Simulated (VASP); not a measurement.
Input:

```
CELL_PARAMETERS angstrom
      1.98564    -3.43924     0.00000
      1.98564     3.43924     0.00000
      0.00000     0.00000     5.16129
ATOMIC_POSITIONS crystal
  Ni 0.00000 0.00000 0.50000
  Ni 0.00000 0.00000 0.00000
  Sb 0.33333 0.66667 0.25000
  Sb 0.66667 0.33333 0.75000
```

Level of theory: PBE GGA, VASP's PBE PAW potentials (set 64) (plane waves; VASP). Numerical set-up: 480 eV cut-off, 18×18×10 Γ-centred mesh, first-order Methfessel-Paxton smearing of 0.10 eV, potentials Ni Sb.

Each row applies one change to this cell, which was relaxed at other settings and keeps the small stress of the first row; at a fixed cut-off the stress holds a Pulay part, so it need not integrate to ΔE exactly. Stress is in GPa, positive when the cell is compressed.

```csv
change,ΔE (meV/atom),σxx,σyy,σzz,"largest shear component, with its sign (GPa)",largest force (eV/Å)
none,0.0,-0.07,-0.07,0.03,0.00,0.000
isotropic strain of +0.5 %,1.4,-1.71,-1.71,-1.58,0.00,0.000
isotropic strain of -0.5 %,1.4,1.69,1.69,1.78,0.00,0.000
isotropic strain of -1.0 %,5.7,3.60,3.60,3.67,0.00,0.000
isotropic strain of +1.5 %,11.9,-4.54,-4.54,-4.38,0.00,0.000
isotropic strain of -1.5 %,13.2,5.65,5.65,5.71,0.00,0.000
isotropic strain of +2.0 %,20.7,-5.80,-5.80,-5.61,0.00,0.000
isotropic strain of -2.0 %,24.0,7.87,7.87,7.91,0.00,0.000
isotropic strain of +2.5 %,31.6,-6.95,-6.95,-6.74,0.00,0.000
isotropic strain of -2.5 %,38.3,10.26,10.26,10.27,0.00,0.000
isotropic strain of +3.0 %,44.6,-8.00,-8.00,-7.76,0.00,0.000
isotropic strain of -3.0 %,56.3,12.83,12.83,12.82,0.00,0.000
```

Failed runs are left out, and for metals the shear rows, which the mesh's noise covers.

The compound is NiSb in the NiAs type structure. The run is not spin-polarised, so no magnetic state was tried.
